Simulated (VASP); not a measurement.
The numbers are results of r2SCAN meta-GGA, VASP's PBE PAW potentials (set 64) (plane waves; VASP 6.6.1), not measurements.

VASP input:

**INCAR**
```
# general
SYSTEM   =  GdS
PREC     =  Accurate
ENCUT    =  480
LREAL    =  .FALSE.
LASPH    =  .TRUE.

# electronic loop
EDIFF    =  1E-7
NELM     =  100
ALGO     =  Normal
LMAXMIX  =  6
LMIXTAU  =  .TRUE.

# smearing
ISMEAR   =  1
SIGMA    =  0.1

# functional
METAGGA  =  R2SCAN

# ions
ISIF     =  2

# output
LWAVE    =  .FALSE.
LCHARG   =  .FALSE.
```

File POSCAR:
```
GdS
1
    0.0000000000     2.7858417239     2.7858417239
    2.7858417239     0.0000000000     2.7858417239
    2.7858417239     2.7858417239     0.0000000000
Gd S
1 1
Direct
  0.0000000000   0.0000000000   0.0000000000
  0.5000000000   0.5000000000   0.5000000000
```

KPOINTS:
```
Automatic mesh
0
Gamma
10 10 10
0 0 0
```

POTCAR, in this order: Gd_3 S (PBE.64 set). Program: vasp_std.

The run wrote:

### OSZICAR
```
       N       E                     dE             d eps       ncg     rms          rms(c)
DAV:   1     0.148278023115E+02    0.14828E+02   -0.68487E+03  1034   0.115E+03
DAV:   2    -0.426356586498E+02   -0.57463E+02   -0.52058E+02  1376   0.215E+02
DAV:   3    -0.456824379868E+02   -0.30468E+01   -0.29183E+01  1405   0.391E+01
DAV:   4    -0.457418220049E+02   -0.59384E-01   -0.58503E-01  1582   0.512E+00
DAV:   5    -0.457430826476E+02   -0.12606E-02   -0.12436E-02  1421   0.480E-01    0.246E+01
DAV:   6    -0.431666501789E+02    0.25764E+01   -0.12406E+00  1257   0.107E+01    0.146E+01
DAV:   7    -0.432289057160E+02   -0.62256E-01   -0.42373E-01  1255   0.622E+00    0.262E+00
DAV:   8    -0.431858360195E+02    0.43070E-01   -0.36888E-01  1162   0.721E+00    0.102E+00
DAV:   9    -0.431646706870E+02    0.21165E-01   -0.32823E-01  1211   0.494E+00    0.166E+00
DAV:  10    -0.432206282495E+02   -0.55958E-01   -0.94708E-02  1181   0.279E+00    0.356E-01
DAV:  11    -0.432211421225E+02   -0.51387E-03   -0.15475E-03  1522   0.333E-01    0.207E-01
DAV:  12    -0.432209624862E+02    0.17964E-03   -0.17358E-04  1240   0.126E-01    0.905E-02
DAV:  13    -0.432212740805E+02   -0.31159E-03   -0.29718E-04  1193   0.166E-01    0.139E-02
DAV:  14    -0.432212848519E+02   -0.10771E-04   -0.82063E-06  1400   0.273E-02    0.578E-03
DAV:  15    -0.432212855897E+02   -0.73787E-06   -0.45189E-06  1267   0.200E-02    0.906E-03
DAV:  16    -0.432212895053E+02   -0.39155E-05   -0.21633E-06  1190   0.157E-02    0.221E-03
DAV:  17    -0.432212891108E+02    0.39443E-06   -0.35482E-07  1246   0.492E-03    0.232E-03
DAV:  18    -0.432212892182E+02   -0.10739E-06   -0.63623E-08   732   0.243E-03    0.135E-03
DAV:  19    -0.432212890896E+02    0.12861E-06   -0.66902E-08   706   0.268E-03    0.657E-04
DAV:  20    -0.432212893051E+02   -0.21548E-06   -0.13850E-08   658   0.126E-03    0.693E-04
DAV:  21    -0.432212891347E+02    0.17034E-06   -0.31854E-09   646   0.488E-04    0.616E-04
DAV:  22    -0.432212891644E+02   -0.29642E-07   -0.92031E-10   616   0.302E-04
   1 F= -.43221289E+02 E0= -.43221030E+02  d E =-.776957E-03
```

File OUTCAR:
```
------------------------ aborting loop because EDIFF is reached ----------------------------------------
  FORCE on cell =-STRESS in cart. coord.  units (eV):
  Direction    XX          YY          ZZ          XY          YZ          ZX
  --------------------------------------------------------------------------------------
  Total       -0.0020672     -0.0020672     -0.0020672      0.0000000     -0.0000000      0.0000000
  in kB       -0.0765953     -0.0765953     -0.0765953      0.0000000     -0.0000000      0.0000000
  external PRESSURE =      -0.0765953 kB  Pullay stress =       0.0000000 kB
  volume of cell :       43.24
      direct lattice vectors                 reciprocal lattice vectors
     0.000000000  2.785841724  2.785841724    -0.179478969  0.179478969  0.179478969
     2.785841724  0.000000000  2.785841724     0.179478969 -0.179478969  0.179478969
     2.785841724  2.785841724  0.000000000     0.179478969  0.179478969 -0.179478969
 POSITION                                       TOTAL-FORCE (eV/Angst)
 -----------------------------------------------------------------------------------
      0.00000      0.00000      0.00000        -0.000000      0.000000     -0.000000
      2.78584      2.78584      2.78584         0.000000     -0.000000      0.000000
 -----------------------------------------------------------------------------------
    total drift:                                0.000000      0.000000      0.000000
  FREE ENERGIE OF THE ION-ELECTRON SYSTEM (eV)
  ---------------------------------------------------
  free  energy   TOTEN  =       -43.2212891644 eV

  energy  without entropy=      -43.2205122071  energy(sigma->0) =      -43.22103018
```
(Selected blocks of OUTCAR.)

The 4f electrons are frozen in the core of the lanthanide potential, so 4f levels, which can set the real gap, and their magnetism are missing.

The structure comes from a computed database's GdS entry (Fm-3m); how it stands against other phases isn't given here. It was relaxed first. The electron count is odd and the run is not spin-polarised, which forces a metal.
